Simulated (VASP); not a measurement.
Method: LDA (Ceperley-Alder, Perdew-Zunger), VASP's LDA PAW potentials (set 64) (plane waves; VASP).

The input files of a VASP run:

File KPOINTS:
```
Automatic mesh
0
Gamma
6 6 6
0 0 0
```

INCAR:
```
SYSTEM = TlBr
PREC = Accurate
ENCUT = 520
EDIFF = 1E-6
NELM = 100
ALGO = Normal
LREAL = .FALSE.
LASPH = .TRUE.
ISMEAR = 0
SIGMA = 0.05
LMAXMIX = 4
LWAVE = .FALSE.
LCHARG = .FALSE.
IBRION = 2
ISIF = 3
NSW = 60
EDIFFG = -0.01
```

File POSCAR:
```
TlBr
1
    3.9900000000     0.0000000000     0.0000000000
    0.0000000000     3.9900000000     0.0000000000
    0.0000000000     0.0000000000     3.9900000000
Tl Br
1 1
Direct
  0.0000000000   0.0000000000   0.0000000000
  0.5000000000   0.5000000000   0.5000000000
```

POTCAR, in this order: Tl_d Br (LDA.64 set). Program: vasp_std.

Energy and stress use the plane-wave basis of the starting cell. Unless said otherwise, spin-orbit coupling is left out, though it shifts the bands of the heavy elements here.

Problem. What does the run give for the energy per atom (σ→0), volume per atom, band gap (on the k-mesh)?

Solution. 
```yaml
energy per atom (σ→0): -3.279 eV/atom
band gap (on the k-mesh): 1.35 eV
volume_per_atom: 28.36 Å³/atom
```

OSZICAR:
```
...
   3 F= -.65572131E+01 E0= -.65572131E+01  d E =-.678822E-01
       N       E                     dE             d eps       ncg     rms          rms(c)
DAV:   1    -0.655819685227E+01   -0.98355E-03   -0.18371E-02   560   0.116E+00    0.176E-01
DAV:   2    -0.655735873308E+01    0.83812E-03   -0.17046E-03   560   0.338E-01    0.572E-02
DAV:   3    -0.655723910297E+01    0.11963E-03   -0.44854E-04   560   0.175E-01    0.428E-02
DAV:   4    -0.655723608349E+01    0.30195E-05   -0.99869E-06   560   0.253E-02    0.515E-03
DAV:   5    -0.655723575508E+01    0.32841E-06   -0.20832E-06   288   0.120E-02
   4 F= -.65572358E+01 E0= -.65572358E+01  d E =-.679049E-01
```

The compound is TlBr in the CsCl type structure. This run relaxes it. Symmetry was kept, so distortions that lower it aren't found.
